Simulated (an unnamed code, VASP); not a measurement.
# In3CuP3I in two plane-wave programs

Wanted: the spread between two codes on one cell, functional and k mesh. The cell is generated by rule, not measured, and may not be a known phase. The cell is taken from a series of runs on this material, whose earlier steps may have relaxed, scaled, displaced or heated it; both programs get it as it stands.

Calculated with the unnamed code; plane waves, with VASP 6.6.1 beside it; PBE.

The structure was built from a prototype and need not be the compound's stable phase.

**1. Set-up**

It takes space group Pmm2 (No. 25, orthorhombic). Conventional cell: a = 4.240 Å, b = 4.266 Å, c = 12.518 Å, α = 90.00°, β = 90.00°, γ = 90.00°. Nearest to Cu lie 2 P at 2.19 Å and 2 I at 3.40 Å. Nearest to I lie 2 In at 2.91 Å and 2 Cu at 3.40 Å. Nearest to In lie 2 P at 2.54 Å and 2 I at 2.91 Å. Nearest to In lie 4 P at 2.54 to 2.65 Å. In has 4 P at 2.57 to 2.65 Å nearest. Nearest to P lie 4 In at 2.54 to 2.65 Å. Farther neighbours and most contacts between anions are not listed.

Structure file:

```cif
data_structure
_symmetry_space_group_name_H-M 'Pmm2'
_symmetry_Int_Tables_number 25
_cell_length_a 4.2398
_cell_length_b 4.2658
_cell_length_c 12.5183
_cell_angle_alpha 90.000
_cell_angle_beta 90.000
_cell_angle_gamma 90.000
_cell_volume 226.41
loop_
_atom_site_label
_atom_site_type_symbol
_atom_site_symmetry_multiplicity
_atom_site_Wyckoff_symbol
_atom_site_fract_x
_atom_site_fract_y
_atom_site_fract_z
_atom_site_occupancy
Cu1 Cu 1 d 0.50000 0.50000 0.66365 1
I1 I 1 b 0.00000 0.50000 0.87576 1
In1 In 1 a 0.00000 0.00000 0.03371 1
In2 In 1 d 0.50000 0.50000 0.27023 1
In3 In 1 a 0.00000 0.00000 0.50721 1
P1 P 1 c 0.50000 0.00000 0.14476 1
P2 P 1 b 0.00000 0.50000 0.38149 1
P3 P 1 c 0.50000 0.00000 0.62318 1
```

**2. VASP: relaxation of cell and atoms, PBE**

The relaxed volume is the usual yardstick between codes: in a stiff, nearly cubic crystal its relative difference is about their pressure difference at one cell divided by the bulk modulus.

Lines of VASP's logs that name or quote its potential files are left out.

File INCAR:

```
SYSTEM = In3CuP3I
PREC = Accurate
ENCUT = 600
EDIFF = 1E-07
NELM = 120
ISMEAR = 1
SIGMA = 0.2
LREAL = .FALSE.
ALGO = Normal
GGA = PE
NBANDS = 44
LASPH = .TRUE.
LORBIT = 11
LWAVE = .FALSE.
LCHARG = .FALSE.
ISIF = 3
IBRION = 2
NSW = 80
EDIFFG = -0.005
GGA_COMPAT = .FALSE.
NELMIN = 4
KPAR = 2
```

File POSCAR:

```
In3CuP3I
1.0
    2.9980080000      2.9980080000      0.0000000000
   -3.0163960000      3.0163960000      0.0000000000
    0.0000000000      0.0000000000     12.5183070000
Cu I In P
1 1 3 3
Direct
    0.5000000000      0.5000000000      0.6636545980
    0.0000000000      0.5000000000      0.8757636316
    0.0000000000      0.0000000000      0.0337140637
    0.5000000000      0.5000000000      0.2702253587
    0.0000000000      0.0000000000      0.5072051676
    0.5000000000      0.0000000000      0.1447648632
    0.0000000000      0.5000000000      0.3814892062
    0.5000000000      0.0000000000      0.6231831509
```

File KPOINTS:

```
Automatic mesh
0
Gamma
8 8 4
0 0 0
```

PAW data sets: Cu, I, In_d and P (PBE family, release 64).

Started as:

```bash
> mpirun -np 2 vasp_std
```

Numbers of over 12 decimals in the logs are rounded to 6 here.

Log:

```text
[banner, memory and clock lines left out]
running    2 mpi-ranks, on    1 nodes
 distrk:  each k-point on    1 cores,    2 groups
 distr:  one band on    1 cores,    1 groups

 POSCAR found type information on POSCAR CuI InP
 POSCAR found :  4 types and       8 ions
 LDA part: xc-table for (Slater+PW92), standard interpolation
 POSCAR, INCAR and KPOINTS ok, starting setup
 FFT: planning ... GRIDC
 FFT: planning ... GRID_SOFT
 FFT: planning ... GRID
 WAVECAR not read
 entering main loop
       N       E                     dE             d eps       ncg     rms          rms(c)
DAV:   1     0.716170709510E+03    0.71617E+03   -0.32999E+04  6600   0.199E+03
DAV:   2     0.728234166285E+02   -0.64335E+03   -0.62900E+03  6608   0.483E+02
DAV:   3    -0.254396854357E+02   -0.98263E+02   -0.95681E+02  7956   0.203E+02
DAV:   4    -0.322851353643E+02   -0.68454E+01   -0.67645E+01  9228   0.525E+01
DAV:   5    -0.325724636180E+02   -0.28733E+00   -0.28684E+00 10312   0.108E+01    0.127E+01
DAV:   6    -0.311063628690E+02    0.14661E+01   -0.26517E+01  8064   0.662E+01    0.811E+00
DAV:   7    -0.300368858402E+02    0.10695E+01   -0.86966E+00  8460   0.522E+01    0.521E+00
DAV:   8    -0.301753064639E+02   -0.13842E+00   -0.19177E+00 10528   0.948E+00    0.327E+00
DAV:   9    -0.301040461121E+02    0.71260E-01   -0.15057E+00  8680   0.174E+01    0.151E+00
DAV:  10    -0.300849172364E+02    0.19129E-01   -0.14928E-01  9016   0.704E+00    0.712E-01
DAV:  11    -0.300859907589E+02   -0.10735E-02   -0.45688E-02  9392   0.260E+00    0.293E-01
DAV:  12    -0.300855976250E+02    0.39313E-03   -0.88009E-03  9116   0.115E+00    0.179E-01
DAV:  13    -0.300857986086E+02   -0.20098E-03   -0.11734E-03  8432   0.141E-01    0.106E-01
DAV:  14    -0.300858543709E+02   -0.55762E-04   -0.60951E-04  8068   0.339E-01    0.337E-02
DAV:  15    -0.300858505450E+02    0.38258E-05   -0.88055E-05  9484   0.142E-01    0.209E-02
DAV:  16    -0.300858538579E+02   -0.33129E-05   -0.73230E-06  9052   0.339E-02    0.133E-02
DAV:  17    -0.300858554665E+02   -0.16086E-05   -0.87381E-06  8140   0.299E-02    0.363E-03
DAV:  18    -0.300858559712E+02   -0.50479E-06   -0.14139E-06  6868   0.594E-03    0.430E-03
DAV:  19    -0.300858558744E+02    0.96865E-07   -0.99987E-08  5464   0.318E-03
   1 F= -.30085856E+02 E0= -.30086895E+02  d E =-.300859E+02
 curvature:   0.00 expect dE= 0.000E+00 dE for cont linesearch  0.000E+00
 trial: gam= 0.00000 g(F)=  0.820E-04 g(S)=  0.164E-03 ort = 0.000E+00 (trialstep = 0.100E+01)
 search vector abs. value=  0.246E-03
 bond charge predicted
       N       E                     dE             d eps       ncg     rms          rms(c)
DAV:   1    -0.300863452610E+02   -0.48929E-03   -0.30833E-02  8508   0.946E-01    0.146E-01
DAV:   2    -0.300861235807E+02    0.22168E-03   -0.14973E-03  9712   0.355E-01    0.705E-02
DAV:   3    -0.300859897009E+02    0.13388E-03   -0.20648E-04 10572   0.179E-01    0.384E-02
DAV:   4    -0.300859662576E+02    0.23443E-04   -0.16339E-04  9352   0.183E-01    0.221E-02
DAV:   5    -0.300859595082E+02    0.67494E-05   -0.48897E-05  8520   0.122E-01    0.114E-02
DAV:   6    -0.300859589057E+02    0.60250E-06   -0.65235E-06 10148   0.138E-02    0.578E-03
DAV:   7    -0.300859587175E+02    0.18822E-06   -0.24501E-06  8160   0.268E-02    0.184E-03
DAV:   8    -0.300859587237E+02   -0.61737E-08   -0.48934E-07  6360   0.104E-02
   2 F= -.30085959E+02 E0= -.30086932E+02  d E =-.102849E-03
 trial-energy change:   -0.000103  1 .order   -0.000105   -0.000246    0.000036
 step:   0.8660(harm=  0.8710)  dis= 0.00087  next Energy=   -30.085961 (dE=-0.105E-03)
 bond charge predicted
       N       E                     dE             d eps       ncg     rms          rms(c)
DAV:   1    -0.300859680201E+02   -0.93026E-05   -0.55493E-04  8516   0.127E-01    0.196E-02
DAV:   2    -0.300859638660E+02    0.41541E-05   -0.26648E-05  9752   0.466E-02    0.949E-03
DAV:   3    -0.300859615561E+02    0.23099E-05   -0.34967E-06 10616   0.226E-02    0.504E-03
DAV:   4    -0.300859613360E+02    0.22007E-06   -0.27467E-06  9224   0.231E-02    0.282E-03
DAV:   5    -0.300859613055E+02    0.30519E-07   -0.81116E-07  6228   0.159E-02
   3 F= -.30085961E+02 E0= -.30086944E+02  d E =-.105431E-03
 curvature:  -0.43 expect dE=-0.477E-05 dE for cont linesearch -0.240E-07
 trial: gam= 0.05947 g(F)=  0.202E-05 g(S)=  0.894E-05 ort =-0.369E-05 (trialstep = 0.973E+00)
 search vector abs. value=  0.114E-04
 reached required accuracy - stopping structural energy minimisation
```

From OUTCAR (step 2):

```text
ion  position               nearest neighbor table
   1  0.500  0.500  0.664-   8 2.19   8 2.19
   2  0.000  0.500  0.876-   3 2.91   3 2.91
   3  0.000  0.000  0.034-   6 2.54   6 2.54   2 2.91   2 2.91
   4  0.500  0.500  0.270-   7 2.54   7 2.54   6 2.65   6 2.65
   5  0.000  0.000  0.507-   8 2.57   8 2.57   7 2.65   7 2.65
   6  0.500  0.000  0.145-   3 2.54   3 2.54   4 2.65   4 2.65
   7  0.000  0.500  0.381-   4 2.54   4 2.54   5 2.65   5 2.65
   8  0.500  0.000  0.623-   1 2.19   1 2.19   5 2.57   5 2.57

  LATTYP: Found a simple orthorhombic cell.
 ALAT       =     4.2398235737
 B/A-ratio  =     1.0061334059
 C/A-ratio  =     2.9525537519

 Subroutine GETGRP returns: Found  4 space group operations
 (whereof  4 operations were pure point group operations)

The static configuration has the point symmetry C_2v.

 Found     75 irreducible k-points:

   k-points           NKPTS =     75   k-points in BZ     NKDIM =     75   number of bands    NBANDS=     44

   dimension x,y,z NGX =    36 NGY =   36 NGZ =  100
   dimension x,y,z NGXF=    72 NGYF=   72 NGZF=  200

   ENCUT  =  600.0 eV  44.10 Ry    6.64 a.u.   8.47  8.52 25.00*2*pi/ulx,y,z

   NELECT =      72.0000    total number of electrons

 k-points in reciprocal lattice and weights: Automatic mesh
   0.00000000  0.00000000  0.00000000       0.004
   0.12500000  0.00000000  0.00000000       0.008
   0.25000000  0.00000000  0.00000000       0.008
   0.37500000  0.00000000  0.00000000       0.008
   0.50000000  0.00000000  0.00000000       0.004
   0.00000000  0.12500000  0.00000000       0.008
   0.12500000  0.12500000  0.00000000       0.016
   0.25000000  0.12500000  0.00000000       0.016
   0.37500000  0.12500000  0.00000000       0.016
[...]
0.37500000  0.50000000  0.50000000       0.008
   0.50000000  0.50000000  0.50000000       0.004

 average (electrostatic) potential at core
       1 -65.7048       2 -92.5401       3 -97.7436       4 -96.9578       5 -96.2354
       6 -84.4676       7 -83.7721       8 -83.1006

 E-fermi :   4.6602

 k-point     1 :       0.0000    0.0000    0.0000
  band No.  band energies     occupation
    ...
     33       3.2772      2.00000
     34       3.8551      2.00000
     35       4.0698      2.00024
     36       4.2242      2.00857
     37       4.4579      2.05251
     38       5.6729     -0.00000
     39       5.9651     -0.00000
     40       6.6069     -0.00000
     41       6.7392     -0.00000
     42       7.3208     -0.00000
    ...

 k-point     2 :       0.1250    0.0000    0.0000
  band No.  band energies     occupation
    ...
     32       3.0375      2.00000
     33       3.3091      2.00000
     34       3.3524      2.00000
     35       4.0157      2.00005
     36       4.2318      2.00985
     37       4.9993     -0.03747
     38       5.9792     -0.00000
     39       6.3867     -0.00000
     40       6.6398     -0.00000
     41       7.2135     -0.00000
    ...

 k-point     3 :       0.2500    0.0000    0.0000
  band No.  band energies     occupation
    ...
     32       3.0762      2.00000
     33       3.1970      2.00000
     34       3.3800      2.00000
     35       3.8172      2.00000
     36       4.2441      2.01223
     37       5.3255     -0.00003
     38       5.9673     -0.00000
     39       6.4979     -0.00000
     40       7.3860     -0.00000
     41       7.7122     -0.00000
    ...

  Total        0.0112951      0.0112951     -0.0293597      0.0135277      0.0000000      0.0000000
  in kB        0.0799129      0.0799129     -0.2077205      0.0957088      0.0000000      0.0000000
  external PRESSURE =      -0.0159649 kB  Pullay stress =       0.0000000 kB

  energy-cutoff  :      600.00
  volume of cell :      226.46
      direct lattice vectors                 reciprocal lattice vectors
     2.996956556  2.996956556  0.000000000     0.166835919  0.166835919  0.000000000
    -3.018684279  3.018684279  0.000000000    -0.165635076  0.165635076  0.000000000
     0.000000000  0.000000000 12.515670018     0.000000000  0.000000000  0.079899837

 POSITION                                       TOTAL-FORCE (eV/Angst)
 -----------------------------------------------------------------------------------
     -0.01086      3.00782      8.30637         0.000000      0.000000      0.002139
     -1.50934      1.50934     10.96056        -0.000000     -0.000000      0.000270
      0.00000      0.00000      0.42251        -0.000000     -0.000000     -0.000718
     -0.01086      3.00782      3.38260        -0.000000      0.000000     -0.002392
      0.00000      0.00000      6.34888        -0.000000      0.000000      0.000748
      1.49848      1.49848      1.81127        -0.000000      0.000000      0.001478
     -1.50934      1.50934      4.77401        -0.000000      0.000000      0.002911
      1.49848      1.49848      7.79864        -0.000000      0.000000     -0.004437
 -----------------------------------------------------------------------------------
    total drift:                                0.000000      0.000000      0.000914

  FREE ENERGIE OF THE ION-ELECTRON SYSTEM (eV)
  ---------------------------------------------------
  free  energy   TOTEN  =       -30.0859613055 eV

  energy  without entropy=      -30.0889084902  energy(sigma->0) =      -30.08694370

 reached required accuracy - stopping structural energy minimisation

 total charge
# of ion       s       p       d       tot
------------------------------------------
    1        0.469   0.288   9.236   9.993
    2        1.526   2.723   0.019   4.268
    3        0.858   0.620   9.890  11.369
    4        0.837   0.698   9.891  11.426
    5        0.839   0.676   9.891  11.406
    6        1.047   1.448   0.000   2.495
    7        1.042   1.450   0.000   2.492
    8        1.024   1.484   0.000   2.508
--------------------------------------------------
tot          7.642   9.389  38.927  55.958

[... 3 further parts left out ...]
```

CONTCAR:

```
In3CuP3I
   1.00000000000000
     2.9969565559902196    2.9969565559902196    0.0000000000000000
    -3.0186842787436530    3.0186842787436530    0.0000000000000000
     0.0000000000000000    0.0000000000000000   12.5156700184758520
  Cu              I               In              P
     1     1     3     3
Direct
     0.5000000000000000    0.5000000000000000    0.6636773847462750
     0.0000000000000000    0.5000000000000000    0.8757472001908284
     0.0000000000000000    0.0000000000000000    0.0337587855468796
     0.5000000000000000    0.5000000000000000    0.2702690367532951
     0.0000000000000000    0.0000000000000000    0.5072742690317454
     0.5000000000000000    0.0000000000000000    0.1447203835807885
     0.0000000000000000    0.5000000000000000    0.3814427205402237
     0.5000000000000000    0.0000000000000000    0.6231102595099728
```

The run keeps the 4 symmetry operations of its start, so it cannot find a distortion of lower symmetry.

(Part 1 of 2 ends here.)

[Lines on the potential files, build, host, timing and source positions are cut from VASP's logs without a mark.]

[Logs are printed without paths, hosts, clocks, repeated set-up lines and the standing remarks that a program may print on its own settings, such as how far it seeks lower states.]

[Hosts, paths, dates, database ids (printed as entryN), source tags and the programs' standing remarks are cut or masked in the printed files.]

[VASP runs that did not converge can be left out without a line of their own.]
